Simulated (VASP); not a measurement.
These are PBEsol GGA, VASP's PBE PAW potentials (set 64) (plane waves; VASP) values and carry that method's errors.

Input for VASP

POSCAR:
```
TiZn3
1
    3.8808300000     0.0000000000     0.0000000000
    0.0000000000     3.8808300000     0.0000000000
    0.0000000000     0.0000000000     3.8808300000
Ti Zn
1 3
Direct
 -0.0045880000   0.0097140000   0.0009940000
  0.0024780000   0.4982150000   0.4954730000
  0.5133130000   0.0046710000   0.5007250000
  0.4887970000   0.4873990000   0.0028080000
```

### KPOINTS
```
Automatic mesh
0
Gamma
5 5 5
0 0 0
```

INCAR:
```
SYSTEM = TiZn3
IBRION = 2
ENCUT = 300
LASPH = .TRUE.
ALGO = Normal   ! blocked Davidson
LREAL = .FALSE.   ! projection in real space or not
EDIFFG = -0.01
GGA = PS
PREC = Accurate
NELM = 100   ! most electronic steps
NSW = 50
LCHARG = .FALSE.
ISMEAR = -1   ! Fermi-Dirac
SIGMA = 0.136
EDIFF = 1E-6
LMAXMIX = 4   ! l cut-off of mixed one-centre charges
LWAVE = .FALSE.
ISIF = 3   ! ions, shape and volume
```

POTCAR, in this order: Ti_sv Zn (PBE.64 set). Program: vasp_std.

Output

### OSZICAR
```
       N       E                     dE             d eps       ncg     rms          rms(c)
DAV:   1     0.272155232041E+03    0.27216E+03   -0.17156E+04  3528   0.180E+03
DAV:   2     0.245050080043E+01   -0.26970E+03   -0.26424E+03  3544   0.392E+02
DAV:   3    -0.153332337076E+02   -0.17784E+02   -0.17437E+02  4248   0.114E+02
DAV:   4    -0.159170869810E+02   -0.58385E+00   -0.57831E+00  4596   0.164E+01
DAV:   5    -0.159288828152E+02   -0.11796E-01   -0.11789E-01  4000   0.213E+00    0.113E+01
DAV:   6    -0.143569493689E+02    0.15719E+01   -0.13507E+01  4272   0.345E+01    0.527E+00
DAV:   7    -0.140744452346E+02    0.28250E+00   -0.33749E+00  4280   0.137E+01    0.404E+00
DAV:   8    -0.139814519525E+02    0.92993E-01   -0.44497E-01  4348   0.681E+00    0.141E+00
DAV:   9    -0.139687151394E+02    0.12737E-01   -0.41364E-02  3888   0.152E+00    0.349E-01
DAV:  10    -0.139673805603E+02    0.13346E-02   -0.66692E-03  4264   0.722E-01    0.152E-01
DAV:  11    -0.139673059711E+02    0.74589E-04   -0.24233E-03  4544   0.447E-01    0.744E-02
DAV:  12    -0.139672378869E+02    0.68084E-04   -0.48124E-04  4292   0.282E-01    0.174E-02
DAV:  13    -0.139672392446E+02   -0.13578E-05   -0.14418E-05  4072   0.730E-02    0.112E-02
DAV:  14    -0.139672392914E+02   -0.46757E-07   -0.13138E-06  2044   0.253E-02
   1 F= -.13967239E+02 E0= -.13869551E+02  d E =-.139672E+02
       N       E                     dE             d eps       ncg     rms          rms(c)
DAV:   1    -0.142009221861E+02   -0.23368E+00   -0.10446E+01  4220   0.427E+01    0.382E+00
DAV:   2    -0.140204304168E+02    0.18049E+00   -0.18660E+00  4200   0.174E+01    0.110E+00
DAV:   3    -0.140038297563E+02    0.16601E-01   -0.10856E-01  4400   0.281E+00    0.705E-01
DAV:   4    -0.139977030303E+02    0.61267E-02   -0.32120E-02  4936   0.169E+00    0.382E-01
DAV:   5    -0.139960812946E+02    0.16217E-02   -0.45601E-03  5324   0.591E-01    0.210E-01
DAV:   6    -0.139961484038E+02   -0.67109E-04   -0.13469E-03  5052   0.411E-01    0.341E-02
DAV:   7    -0.139961549067E+02   -0.65028E-05   -0.17349E-04  3664   0.214E-01    0.108E-02
DAV:   8    -0.139961544226E+02    0.48403E-06   -0.14584E-05  4140   0.890E-02    0.698E-03
DAV:   9    -0.139961538849E+02    0.53778E-06   -0.20700E-06  2048   0.347E-02
   2 F= -.13996154E+02 E0= -.13899680E+02  d E =-.289146E-01
       N       E                     dE             d eps       ncg     rms          rms(c)
DAV:   1    -0.140362890751E+02   -0.40135E-01   -0.19221E+00  4212   0.185E+01    0.163E+00
DAV:   2    -0.140035180835E+02    0.32771E-01   -0.32867E-01  4200   0.729E+00    0.475E-01
DAV:   3    -0.140004062747E+02    0.31118E-02   -0.19930E-02  4436   0.113E+00    0.314E-01
DAV:   4    -0.139992218804E+02    0.11844E-02   -0.62009E-03  4812   0.754E-01    0.163E-01
DAV:   5    -0.139989245923E+02    0.29729E-03   -0.84411E-04  5348   0.248E-01    0.899E-02
DAV:   6    -0.139989398319E+02   -0.15240E-04   -0.25062E-04  5016   0.176E-01    0.123E-02
DAV:   7    -0.139989412451E+02   -0.14132E-05   -0.29584E-05  3688   0.958E-02    0.470E-03
DAV:   8    -0.139989410536E+02    0.19149E-06   -0.19560E-06  2484   0.327E-02
   3 F= -.13998941E+02 E0= -.13903061E+02  d E =-.317018E-01
       N       E                     dE             d eps       ncg     rms          rms(c)
DAV:   1    -0.141149149251E+02   -0.11597E+00   -0.47776E+00  3992   0.266E+01    0.262E+00
DAV:   2    -0.140204668869E+02    0.94448E-01   -0.73884E-01  4300   0.108E+01    0.810E-01
DAV:   3    -0.140103156423E+02    0.10151E-01   -0.63163E-02  4512   0.180E+00    0.584E-01
DAV:   4    -0.140061698310E+02    0.41458E-02   -0.19510E-02  4536   0.134E+00    0.269E-01
DAV:   5    -0.140052768662E+02    0.89296E-03   -0.24730E-03  5484   0.373E-01    0.143E-01
DAV:   6    -0.140052902266E+02   -0.13360E-04   -0.60412E-04  4656   0.229E-01    0.121E-02
DAV:   7    -0.140052942165E+02   -0.39899E-05   -0.54472E-05  3676   0.107E-01    0.829E-03
DAV:   8    -0.140052943713E+02   -0.15474E-06   -0.20881E-06  2968   0.334E-02
   4 F= -.14005294E+02 E0= -.13908351E+02  d E =-.635332E-02
       N       E                     dE             d eps       ncg     rms          rms(c)
DAV:   1    -0.140054887394E+02   -0.19452E-03   -0.83973E-03  4000   0.110E+00    0.112E-01
DAV:   2    -0.140053170358E+02    0.17170E-03   -0.13442E-03  4328   0.471E-01    0.337E-02
DAV:   3    -0.140052996373E+02    0.17399E-04   -0.10280E-04  4424   0.761E-02    0.237E-02
DAV:   4    -0.140052922516E+02    0.73857E-05   -0.34145E-05  4472   0.582E-02    0.114E-02
DAV:   5    -0.140052903213E+02    0.19304E-05   -0.43155E-06  4676   0.171E-02    0.610E-03
DAV:   6    -0.140052899556E+02    0.36563E-06   -0.88292E-07  2012   0.142E-02
   5 F= -.14005290E+02 E0= -.13908295E+02  d E =-.634890E-02
       N       E                     dE             d eps       ncg     rms          rms(c)
DAV:   1    -0.140072862147E+02   -0.19959E-02   -0.82503E-01  3792   0.786E+00    0.245E-01
DAV:   2    -0.140074634343E+02   -0.17722E-03   -0.15395E-02  3608   0.122E+00    0.981E-02
DAV:   3    -0.140073573106E+02    0.10612E-03   -0.71504E-04  4616   0.255E-01    0.577E-02
DAV:   4    -0.140073135792E+02    0.43731E-04   -0.19556E-04  4856   0.149E-01    0.280E-02
DAV:   5    -0.140073049950E+02    0.85842E-05   -0.37562E-05  4492   0.646E-02    0.115E-02
DAV:   6    -0.140073060183E+02   -0.10233E-05   -0.54314E-06  3876   0.366E-02    0.524E-03
DAV:   7    -0.140073059267E+02    0.91644E-07   -0.14330E-06  2300   0.292E-02
   6 F= -.14007306E+02 E0= -.13910381E+02  d E =-.201597E-02
       N       E                     dE             d eps       ncg     rms          rms(c)
DAV:   1    -0.140083360314E+02   -0.10300E-02   -0.25061E+00  3792   0.137E+01    0.424E-01
DAV:   2    -0.140089021192E+02   -0.56609E-03   -0.46567E-02  3596   0.209E+00    0.171E-01
DAV:   3    -0.140085826190E+02    0.31950E-03   -0.21549E-03  4688   0.442E-01    0.988E-02
DAV:   4    -0.140084548146E+02    0.12780E-03   -0.58256E-04  4852   0.254E-01    0.486E-02
DAV:   5    -0.140084291649E+02    0.25650E-04   -0.11152E-04  4500   0.112E-01    0.200E-02
DAV:   6    -0.140084317682E+02   -0.26033E-05   -0.17019E-05  4492   0.616E-02    0.961E-03
DAV:   7    -0.140084313402E+02    0.42802E-06   -0.48306E-06  4028   0.479E-02
   7 F= -.14008431E+02 E0= -.13911652E+02  d E =-.314138E-02
       N       E                     dE             d eps       ncg     rms          rms(c)
DAV:   1    -0.140084559202E+02   -0.24152E-04   -0.39510E-02  3792   0.172E+00    0.536E-02
DAV:   2    -0.140084642953E+02   -0.83750E-05   -0.74240E-04  3576   0.276E-01    0.214E-02
DAV:   3    -0.140084591924E+02    0.51028E-05   -0.33314E-05  4568   0.553E-02    0.124E-02
DAV:   4    -0.140084568587E+02    0.23338E-05   -0.84893E-06  4360   0.325E-02    0.601E-03
DAV:   5    -0.140084563589E+02    0.49980E-06   -0.17953E-06  3156   0.153E-02
   8 F= -.14008456E+02 E0= -.13911661E+02  d E =-.316640E-02
       N       E                     dE             d eps       ncg     rms          rms(c)
DAV:   1    -0.140094848047E+02   -0.10279E-02   -0.39085E-02  3844   0.214E+00    0.238E-01
DAV:   2    -0.140088634089E+02    0.62140E-03   -0.44314E-03  3640   0.863E-01    0.124E-01
DAV:   3    -0.140085739086E+02    0.28950E-03   -0.33366E-04  4564   0.209E-01    0.498E-02
DAV:   4    -0.140085342315E+02    0.39677E-04   -0.16743E-04  4520   0.126E-01    0.209E-02
DAV:   5    -0.140085325385E+02    0.16930E-05   -0.38757E-05  4308   0.727E-02    0.110E-02
DAV:   6    -0.140085317502E+02    0.78836E-06   -0.15895E-06  2664   0.225E-02
   9 F= -.14008532E+02 E0= -.13911693E+02  d E =-.753913E-04
```

**OUTCAR**
```
------------------------ aborting loop because EDIFF is reached ----------------------------------------
  FORCE on cell =-STRESS in cart. coord.  units (eV):
  Direction    XX          YY          ZZ          XY          YZ          ZX
  --------------------------------------------------------------------------------------
  Total       -0.0098438     -0.0045226     -0.0110931     -0.0014298     -0.0004805      0.0003265
  in kB       -0.2739187     -0.1258490     -0.3086812     -0.0397859     -0.0133695      0.0090847
  external PRESSURE =      -0.2361496 kB  Pullay stress =       0.0000000 kB
  volume of cell :       57.58
      direct lattice vectors                 reciprocal lattice vectors
     3.863600832  0.000289223 -0.000067425     0.258825911 -0.000019971  0.000004498
     0.000297518  3.855966017  0.000071772    -0.000019414  0.259338387 -0.000004680
    -0.000067157  0.000069733  3.864809485     0.000004516 -0.000004816  0.258744966
 POSITION                                       TOTAL-FORCE (eV/Angst)
 -----------------------------------------------------------------------------------
      0.00006      0.00024      0.00013        -0.000125     -0.002059     -0.000788
      3.86353      1.92835      1.93239         0.000970      0.000200     -0.000045
      1.93192      3.85578      1.93257         0.000544      0.001784     -0.000578
      1.93216      1.92827      3.86453        -0.001389      0.000075      0.001410
 -----------------------------------------------------------------------------------
    total drift:                               -0.000001     -0.000250     -0.000057
  FREE ENERGIE OF THE ION-ELECTRON SYSTEM (eV)
  ---------------------------------------------------
  free  energy   TOTEN  =       -14.0085317502 eV

  energy  without entropy=      -13.8148537986  energy(sigma->0) =      -13.91169277

 reached required accuracy - stopping structural energy minimisation
```
(Selected blocks of OUTCAR.)

**CONTCAR**
```
TiZn3
   1.00000000000000
     3.8636008321589257    0.0002892234014859   -0.0000674254678619
     0.0002975176754396    3.8559660166270522    0.0000717720708823
    -0.0000671566308816    0.0000697334488527    3.8648094854750226
  Ti              Zn
     1     3
Direct
     0.0000157165250119    0.0000619641308004    0.0000341013016942
     0.9999512483914123    0.5000120811794688    0.5000053418666314
     0.4999618227355758    0.9999050438362050    0.5000328924634432
     0.5000712123480002    0.5000199108535353    0.9999276643682312
```

File OUTCAR:
```
 val. band max:        4.5812133978   @ k =  -0.2000   0.0000   0.2000

 cond. band min:       4.7504458858   @ k =   0.4000   0.4000   0.0000


 Fermi energy:         4.6180084805

 k-point     1 :       0.0000    0.0000    0.0000
  band No.  band energies     occupation
      1     -51.8023      2.00000
      2     -28.1999      2.00000
      3     -28.1997      2.00000
      4     -28.1985      2.00000
      5      -4.9400      2.00000
      6      -3.1631      2.00000
      7      -3.0002      2.00000
      8      -3.0000      2.00000
      9      -2.9985      2.00000
     10      -2.9648      2.00000
     11      -2.9622      2.00000
     12      -2.2581      2.00000
     13      -2.2575      2.00000
     14      -2.2545      2.00000
     15      -1.9601      2.00000
     16      -1.9575      2.00000
     17      -1.7458      2.00000
     18      -1.6684      2.00000
     19      -1.6666      2.00000
     20      -1.6663      2.00000
     21       3.8618      1.99233
     22       3.8790      1.99131
     23       4.7889      0.44309
     24       4.7943      0.42964
     25       4.8283      0.35121
     26       6.2006      0.00002
     27       6.2052      0.00002
     28       6.2059      0.00002

 k-point     2 :       0.2000    0.0000    0.0000
  band No.  band energies     occupation
      1     -51.8018      2.00000
      2     -28.2078      2.00000
      3     -28.1990      2.00000
      4     -28.1976      2.00000
      5      -4.5228      2.00000
      6      -3.0644      2.00000
      7      -2.9531      2.00000
      8      -2.9131      2.00000
      9      -2.9119      2.00000
     10      -2.9056      2.00000
     11      -2.8377      2.00000
     12      -2.3005      2.00000
     13      -2.2454      2.00000
     14      -2.2426      2.00000
     15      -2.0240      2.00000
     16      -1.9559      2.00000
     17      -1.8288      2.00000
     18      -1.8273      2.00000
     19      -1.8080      2.00000
     20      -1.6665      2.00000
...
```

At this cut-off the stress carries a Pulay error, which pulls relaxed volumes low.

The structure comes from a computed database's TiZn3 entry; how it stands against other phases isn't given here. In the starting cell atoms are displaced from their ideal sites. This run relaxes it. The k-mesh is coarse (spacing up to 0.33 per Å, 2π included), so the numbers may not be converged in it. The run is one of a series of settings (EDIFFG = -0.01, IBRION = 2, ISIF = 3, NSW = 50 against the base run), some of them coarse on purpose.
